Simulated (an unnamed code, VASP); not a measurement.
# Hf2NO2: VASP beside the unnamed code, part 2 of 3

Aim: how closely do two programs agree when they are given the same cell, functional and k mesh? The cell is taken from a series of runs on this material, whose earlier steps may have relaxed, scaled, displaced or heated it; both programs get it as it stands.

VASP 6.6.1 and the unnamed code.

So far: The structure; VASP: zone-centre phonons, PBEsol.

## (2) VASP: zone-centre phonons, PBEsol (continued)

Level of this step: PBEsol; plane waves and PAW (N, Hf_pv, O) (VASP).

OUTCAR, selected parts (step 2):

```text
ion  position               nearest neighbor table
   1  0.000  0.000  0.307-   2 2.27   3 2.27   3 2.27   2 2.27   3 2.27   2 2.27
   2  0.333  0.667  0.347-   4 2.09   4 2.09   4 2.09   1 2.27   1 2.27   1 2.27   3 3.23   3 3.23
                             3 3.23
   3  0.667  0.333  0.266-   5 2.09   5 2.09   5 2.09   1 2.27   1 2.27   1 2.27   2 3.23   2 3.23
                             2 3.23
   4  0.667  0.333  0.378-   2 2.09   2 2.09   2 2.09
   5  0.333  0.667  0.236-   3 2.09   3 2.09   3 2.09

  LATTYP: Found a hexagonal cell.
 ALAT       =     3.1945531815
 C/A-ratio  =    10.2048700234

 Subroutine GETGRP returns: Found 12 space group operations
 (whereof  6 operations were pure point group operations)

The static configuration has the point symmetry C_3v.
 The point group associated with its full space group is D_3d.

 Found     19 irreducible k-points:

   k-points           NKPTS =     19   k-points in BZ     NKDIM =     19   number of bands    NBANDS=     24

   dimension x,y,z NGX =    28 NGY =   28 NGZ =  270
   dimension x,y,z NGXF=    56 NGYF=   56 NGZF=  540

   ENCUT  =  600.0 eV  44.10 Ry    6.64 a.u.   6.38  6.38 65.11*2*pi/ulx,y,z

   NELECT =      37.0000    total number of electrons

 k-points in reciprocal lattice and weights: Automatic mesh
   0.00000000  0.00000000  0.00000000       0.007
   0.08333333  0.00000000  0.00000000       0.042
   0.16666667  0.00000000  0.00000000       0.042
   0.25000000  0.00000000  0.00000000       0.042
   0.33333333  0.00000000  0.00000000       0.042
   0.41666667 -0.00000000  0.00000000       0.042
   0.50000000  0.00000000  0.00000000       0.021
   0.08333333  0.08333333  0.00000000       0.042
   0.16666667  0.08333333  0.00000000       0.083
[...]
0.33333333  0.25000000  0.00000000       0.083
   0.33333333  0.33333333  0.00000000       0.014

 average (electrostatic) potential at core
       1 -72.3027       2 -45.4704       3 -45.4704       4 -78.8757       5 -78.8757

  Total       -1.0177727     -1.0177727     -0.8444255      0.0000000      0.0000000      0.0000000
  in kB       -5.6596932     -5.6596932     -4.6957334      0.0000000      0.0000000      0.0000000
  external PRESSURE =      -5.3383732 kB  Pullay stress =       0.0000000 kB

  energy-cutoff  :      600.00
  volume of cell :      288.12
      direct lattice vectors                 reciprocal lattice vectors
     3.194553181  0.000000000  0.000000000     0.313032823  0.180729585  0.000000000
    -1.597276591  2.766564209  0.000000000     0.000000000  0.361459169  0.000000000
     0.000000000  0.000000000 32.600000000     0.000000000  0.000000000  0.030674847

 POSITION                                       TOTAL-FORCE (eV/Angst)
 -----------------------------------------------------------------------------------
      0.00000      0.00000     10.00000         0.000000      0.000000     -0.000000
     -0.00000      1.84438     11.32496         0.000000      0.000000      0.063787
      1.59728      0.92219      8.67504        -0.000000     -0.000000     -0.063787
      1.59728      0.92219     12.30781         0.000000      0.000000     -0.194374
     -0.00000      1.84438      7.69219         0.000000      0.000000      0.194374
 -----------------------------------------------------------------------------------
    total drift:                                0.000000     -0.000000     -0.000001

 Eigenvectors and eigenvalues of the dynamical matrix
 ----------------------------------------------------

   1 f  =   17.866323 THz   112.257418 2PiTHz  595.956387 cm-1    73.889142 meV
             X         Y         Z           dx          dy          dz
      0.000000  0.000000 10.000000    -0.000000    0.000000    0.946698
     -0.000000  1.844376 11.324963    -0.000000    0.000000   -0.175838
      1.597277  0.922188  8.675037    -0.000000    0.000000   -0.175838
      1.597277  0.922188 12.307810     0.000000   -0.000000    0.144786
     -0.000000  1.844376  7.692190     0.000000    0.000000    0.144786

   2 f  =   16.077098 THz   101.015386 2PiTHz  536.274265 cm-1    66.489505 meV
             X         Y         Z           dx          dy          dz
      0.000000  0.000000 10.000000    -0.000000    0.000000    0.262785
     -0.000000  1.844376 11.324963    -0.000000    0.000000    0.161625
      1.597277  0.922188  8.675037    -0.000000    0.000000    0.161625
      1.597277  0.922188 12.307810     0.000000   -0.000000   -0.662834
     -0.000000  1.844376  7.692190     0.000000   -0.000000   -0.662834

   3 f  =   15.886607 THz    99.818499 2PiTHz  529.920184 cm-1    65.701700 meV
             X         Y         Z           dx          dy          dz
      0.000000  0.000000 10.000000     0.000000    0.000000   -0.000000
     -0.000000  1.844376 11.324963    -0.000000    0.000000    0.208868
      1.597277  0.922188  8.675037    -0.000000    0.000000   -0.208868
      1.597277  0.922188 12.307810    -0.000000   -0.000000   -0.675555
     -0.000000  1.844376  7.692190     0.000000   -0.000000    0.675555

   4 f  =   15.108483 THz    94.929401 2PiTHz  503.964760 cm-1    62.483639 meV
             X         Y         Z           dx          dy          dz
      0.000000  0.000000 10.000000    -0.739647    0.506388   -0.000000
     -0.000000  1.844376 11.324963     0.026532   -0.018164   -0.000000
      1.597277  0.922188  8.675037     0.026532   -0.018164   -0.000000
      1.597277  0.922188 12.307810     0.257271   -0.176137    0.000000
     -0.000000  1.844376  7.692190     0.257271   -0.176137    0.000000

   5 f  =   15.108483 THz    94.929401 2PiTHz  503.964760 cm-1    62.483639 meV
             X         Y         Z           dx          dy          dz
      0.000000  0.000000 10.000000     0.506388    0.739647   -0.000000
     -0.000000  1.844376 11.324963    -0.018164   -0.026532   -0.000000
      1.597277  0.922188  8.675037    -0.018164   -0.026532   -0.000000
      1.597277  0.922188 12.307810    -0.176137   -0.257271    0.000000
     -0.000000  1.844376  7.692190    -0.176137   -0.257271   -0.000000

   6 f  =   11.369859 THz    71.438932 2PiTHz  379.257676 cm-1    47.021938 meV
             X         Y         Z           dx          dy          dz
      0.000000  0.000000 10.000000     0.331864   -0.227208   -0.000000
     -0.000000  1.844376 11.324963    -0.195343    0.133740   -0.000000
      1.597277  0.922188  8.675037    -0.195343    0.133740    0.000000
      1.597277  0.922188 12.307810     0.497196   -0.340401    0.000000
     -0.000000  1.844376  7.692190     0.497196   -0.340401    0.000000

   7 f  =   11.369859 THz    71.438932 2PiTHz  379.257676 cm-1    47.021938 meV
             X         Y         Z           dx          dy          dz
      0.000000  0.000000 10.000000    -0.227208   -0.331864    0.000000
     -0.000000  1.844376 11.324963     0.133740    0.195343    0.000000
      1.597277  0.922188  8.675037     0.133740    0.195343   -0.000000
      1.597277  0.922188 12.307810    -0.340401   -0.497196    0.000000
     -0.000000  1.844376  7.692190    -0.340401   -0.497196    0.000000

   8 f  =    9.886298 THz    62.117439 2PiTHz  329.771388 cm-1    40.886423 meV
             X         Y         Z           dx          dy          dz
      0.000000  0.000000 10.000000     0.000000    0.000000   -0.000000
     -0.000000  1.844376 11.324963     0.068491   -0.046891   -0.000000
      1.597277  0.922188  8.675037    -0.068491    0.046891    0.000000
      1.597277  0.922188 12.307810    -0.579430    0.396700   -0.000000
     -0.000000  1.844376  7.692190     0.579430   -0.396700    0.000000

   9 f  =    9.886298 THz    62.117439 2PiTHz  329.771388 cm-1    40.886423 meV
             X         Y         Z           dx          dy          dz
      0.000000  0.000000 10.000000    -0.000000   -0.000000    0.000000
     -0.000000  1.844376 11.324963    -0.046891   -0.068491    0.000000
      1.597277  0.922188  8.675037     0.046891    0.068491    0.000000
      1.597277  0.922188 12.307810     0.396700    0.579430   -0.000000
     -0.000000  1.844376  7.692190    -0.396700   -0.579430    0.000000

  10 f  =    5.257835 THz    33.035950 2PiTHz  175.382490 cm-1    21.744648 meV
             X         Y         Z           dx          dy          dz
      0.000000  0.000000 10.000000    -0.000000   -0.000000    0.000000
     -0.000000  1.844376 11.324963     0.000000    0.000000   -0.675555
      1.597277  0.922188  8.675037     0.000000   -0.000000    0.675555
      1.597277  0.922188 12.307810     0.000000   -0.000000   -0.208868
     -0.000000  1.844376  7.692190    -0.000000    0.000000    0.208868

  11 f  =    2.260967 THz    14.206074 2PiTHz   75.417737 cm-1     9.350603 meV
             X         Y         Z           dx          dy          dz
      0.000000  0.000000 10.000000     0.000000   -0.000000    0.000000
     -0.000000  1.844376 11.324963     0.579443   -0.396681   -0.000000
      1.597277  0.922188  8.675037    -0.579443    0.396681    0.000000
      1.597277  0.922188 12.307810     0.068492   -0.046889   -0.000000
     -0.000000  1.844376  7.692190    -0.068492    0.046889    0.000000

  12 f  =    2.260967 THz    14.206074 2PiTHz   75.417737 cm-1     9.350603 meV
             X         Y         Z           dx          dy          dz
      0.000000  0.000000 10.000000    -0.000000    0.000000    0.000000
     -0.000000  1.844376 11.324963     0.396681    0.579443    0.000000
      1.597277  0.922188  8.675037    -0.396681   -0.579443    0.000000
      1.597277  0.922188 12.307810     0.046889    0.068492    0.000000
     -0.000000  1.844376  7.692190    -0.046889   -0.068492    0.000000

  13 f/i=    0.000495 THz     0.003113 2PiTHz    0.016525 cm-1     0.002049 meV
             X         Y         Z           dx          dy          dz
      0.000000  0.000000 10.000000    -0.184321    0.027588    0.000000
     -0.000000  1.844376 11.324963    -0.658191    0.098516    0.000000
      1.597277  0.922188  8.675037    -0.658191    0.098516    0.000000
      1.597277  0.922188 12.307810    -0.197082    0.029498    0.000000
     -0.000000  1.844376  7.692190    -0.197082    0.029498    0.000000

  14 f/i=    0.000495 THz     0.003113 2PiTHz    0.016525 cm-1     0.002049 meV
             X         Y         Z           dx          dy          dz
      0.000000  0.000000 10.000000    -0.027588   -0.184321    0.000000
     -0.000000  1.844376 11.324963    -0.098516   -0.658191    0.000000
      1.597277  0.922188  8.675037    -0.098516   -0.658191    0.000000
      1.597277  0.922188 12.307810    -0.029498   -0.197082    0.000000
     -0.000000  1.844376  7.692190    -0.029498   -0.197082    0.000000

  15 f/i=    0.002084 THz     0.013096 2PiTHz    0.069525 cm-1     0.008620 meV
             X         Y         Z           dx          dy          dz
      0.000000  0.000000 10.000000     0.000000    0.000000    0.186301
     -0.000000  1.844376 11.324963     0.000000    0.000000    0.665551
      1.597277  0.922188  8.675037     0.000000    0.000000    0.665551
      1.597277  0.922188 12.307810     0.000000    0.000000    0.199217
     -0.000000  1.844376  7.692190     0.000000    0.000000    0.199217

 ELASTIC MODULI CONTR FROM IONIC RELAXATION (kBar)
 Direction    XX          YY          ZZ          XY          YZ          ZX
 --------------------------------------------------------------------------------
 XX        -200.7102   -124.8772   -270.0657      0.0000     83.9741     -0.0000
 YY        -124.8772   -200.7102   -270.0657      0.0000    -83.9741      0.0000
 ZZ        -270.0657   -270.0657   -642.3658      0.0000     -0.0000      0.0000
 XY           0.0000      0.0000      0.0000    -37.9165      0.0000     90.7956
 YZ          83.9741    -83.9741     -0.0000      0.0000   -274.2280      0.0000
 ZX          -0.0000      0.0000      0.0000     90.7956      0.0000   -344.7440
 --------------------------------------------------------------------------------
```

This run has no spin polarisation. Its electron count is odd, so without a moment it is a metal by construction. Harder data sets than Hf_pv exist (the GW ones), and pressures, volumes and forces can shift noticeably with them.

[end of part 2 of 3]

[Lines on the potential files, build, host, timing and source positions are cut from VASP's logs without a mark.]

[Logs are printed without paths, hosts, clocks, repeated set-up lines and the standing remarks that a program may print on its own settings, such as how far it seeks lower states.]

[Hosts, paths, dates, database ids (printed as entryN), source tags and the programs' standing remarks are cut or masked in the printed files.]

[VASP runs that did not converge can be left out without a line of their own.]
